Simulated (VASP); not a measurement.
All values below come from HSE06 screened hybrid, VASP's PBE PAW potentials (set 64) (plane waves; VASP).

VASP ran on this input.

KPOINTS:
```
kpoints
0
Gamma
  5 5 5
0 0 0
```

**POSCAR**
```
SrTe
1
    0.0000000000     3.3558350000     3.3558350000
    3.3558350000     0.0000000000     3.3558350000
    3.3558350000     3.3558350000     0.0000000000
Sr Te
1 1
Direct
 -0.0224710000   0.0050830000  -0.0013090000
  0.5224710000   0.4949170000   0.5013090000
```

**INCAR**
```
SYSTEM = SrTe
PREC = Accurate
ENCUT = 300
EDIFF = 1E-6
NELM = 100
ALGO = Normal
LREAL = .FALSE.
LASPH = .TRUE.
ISMEAR = 0
SIGMA = 0.01
GGA = PE
HFSCREEN = 0.2
AEXX = 0.25
LHFCALC = .TRUE.
PRECFOCK = Fast
ISYM = 3
LMAXMIX = 4
LWAVE = .FALSE.
LCHARG = .FALSE.
ISIF = 2
```

POTCAR, in this order: Sr_sv Te (PBE.64 set). Program: vasp_std.

The run wrote:

**OUTCAR**
```
 ion  position               nearest neighbor table
   1  0.978  0.005  0.999-   2 3.20   2 3.24   2 3.34   2 3.39   2 3.48   2 3.52
   2  0.522  0.495  0.501-   1 3.20   1 3.24   1 3.34   1 3.39   1 3.48   1 3.52
  LATTYP: Found a face centered cubic cell.
 ALAT       =     6.7116700000
 Subroutine PRICEL returns:
 Original cell was already a primitive cell.
 Subroutine GETGRP returns: Found  1 space group operations
The static configuration has the point symmetry C_1 .
The dynamic configuration has the point symmetry C_1 .
 Subroutine INISYM returns: Found  1 space group operations
 Subroutine IBZKPT returns following result:
 Found     63 irreducible k-points:

 Following reciprocal coordinates:
            Coordinates               Weight
  0.000000  0.000000  0.000000      1.000000
  0.200000  0.000000  0.000000      2.000000
  0.000000  0.200000  0.000000      2.000000
  0.000000  0.000000  0.200000      2.000000
  0.200000  0.200000  0.200000      2.000000
  0.400000  0.000000  0.000000      2.000000
  0.000000  0.400000  0.000000      2.000000
  0.000000  0.000000  0.400000      2.000000
  0.400000  0.400000  0.400000      2.000000
  0.200000  0.200000  0.000000      2.000000
  0.000000  0.200000  0.200000      2.000000
  0.200000  0.000000  0.200000      2.000000
  0.400000  0.200000  0.000000      2.000000
  0.000000  0.400000  0.200000      2.000000
  0.200000  0.000000  0.400000      2.000000
  0.200000  0.200000 -0.200000      2.000000
  0.400000  0.200000  0.400000      2.000000
  0.200000  0.400000  0.000000      2.000000
  0.200000 -0.200000 -0.200000      2.000000
  0.400000  0.400000  0.200000      2.000000
  0.000000  0.200000  0.400000      2.000000
 -0.200000  0.200000 -0.200000      2.000000
  0.200000  0.400000  0.400000      2.000000
  0.400000  0.000000  0.200000      2.000000
...
```

File OSZICAR:
```
       N       E                     dE             d eps       ncg     rms          rms(c)
DAV:   1    -0.175734824532E+04   -0.17573E+04   -0.52097E+03  1512   0.752E+02
DAV:   2    -0.181765880632E+04   -0.60311E+02   -0.56672E+02  1932   0.170E+02
DAV:   3    -0.182140357109E+04   -0.37448E+01   -0.37286E+01  2184   0.388E+01
DAV:   4    -0.182154472747E+04   -0.14116E+00   -0.14106E+00  2240   0.801E+00
DAV:   5    -0.954492270021E+01    0.18120E+04   -0.80539E+00  1512   0.242E+01    0.171E+01
DAV:   6    -0.944318940189E+01    0.10173E+00   -0.78348E-01  2092   0.574E+00    0.116E+01
DAV:   7    -0.943135413830E+01    0.11835E-01   -0.15220E-01  1920   0.214E+00    0.781E+00
DAV:   8    -0.943126380688E+01    0.90331E-04   -0.27752E-02  2304   0.992E-01    0.501E+00
DAV:   9    -0.943097093765E+01    0.29287E-03   -0.46956E-03  2472   0.422E-01    0.292E+00
DAV:  10    -0.943103243042E+01   -0.61493E-04   -0.93035E-04  2488   0.213E-01    0.170E+00
DAV:  11    -0.943121001499E+01   -0.17758E-03   -0.31179E-04  2460   0.129E-01    0.975E-01
DAV:  12    -0.943134784690E+01   -0.13783E-03   -0.11374E-04  2472   0.798E-02    0.563E-01
DAV:  13    -0.943143082318E+01   -0.82976E-04   -0.44396E-05  2368   0.507E-02    0.326E-01
DAV:  14    -0.943147618052E+01   -0.45357E-04   -0.18857E-05  2056   0.329E-02    0.193E-01
DAV:  15    -0.943149984174E+01   -0.23661E-04   -0.89567E-06  1956   0.218E-02    0.113E-01
DAV:  16    -0.943151178303E+01   -0.11941E-04   -0.39609E-06  1956   0.148E-02    0.673E-02
DAV:  17    -0.943151766422E+01   -0.58812E-05   -0.18500E-06  1932   0.980E-03    0.399E-02
DAV:  18    -0.943152049662E+01   -0.28324E-05   -0.72398E-07  1400   0.664E-03    0.240E-02
DAV:  19    -0.943152184181E+01   -0.13452E-05   -0.42707E-07  1340   0.523E-03    0.144E-02
DAV:  20    -0.943152247225E+01   -0.63044E-06   -0.19822E-07  1352   0.356E-03
   1 F= -.94315225E+01 E0= -.94315225E+01  d E =-.182907-114
```

File OUTCAR:
```
------------------------ aborting loop because EDIFF is reached ----------------------------------------
  FORCE on cell =-STRESS in cart. coord.  units (eV):
  Direction    XX          YY          ZZ          XY          YZ          ZX
  --------------------------------------------------------------------------------------
  Total       -0.1892996      0.2573118      0.0415290      0.0164172     -0.0759233      0.0117477
  in kB       -4.0126236      5.4542935      0.8802984      0.3479994     -1.6093614      0.2490190
  external PRESSURE =       0.7739895 kB  Pullay stress =       0.0000000 kB
  volume of cell :       75.58
      direct lattice vectors                 reciprocal lattice vectors
     0.000000000  3.355835000  3.355835000    -0.148994215  0.148994215  0.148994215
     3.355835000  0.000000000  3.355835000     0.148994215 -0.148994215  0.148994215
     3.355835000  3.355835000  0.000000000     0.148994215  0.148994215 -0.148994215
 POSITION                                       TOTAL-FORCE (eV/Angst)
 -----------------------------------------------------------------------------------
      3.36850      6.63187      3.29748        -0.058946      0.411701      0.286772
      3.34317      3.43564      3.41419         0.058946     -0.411701     -0.286772
 -----------------------------------------------------------------------------------
    total drift:                                0.000001      0.000014     -0.000045
  FREE ENERGIE OF THE ION-ELECTRON SYSTEM (eV)
  ---------------------------------------------------
  free  energy   TOTEN  =        -9.4315224723 eV

  energy  without entropy=       -9.4315224723  energy(sigma->0) =       -9.43152247

  exchange ACFDT corr.  =         0.00000000  see jH, gK, PRB 81, 115126
```
(Selected blocks of OUTCAR.)

At this cut-off the stress carries a Pulay error, which pulls relaxed volumes low.

The structure comes from a computed database's SrTe entry; how it stands against other phases isn't given here. The cell was not relaxed at this level, atoms are displaced from their ideal sites.
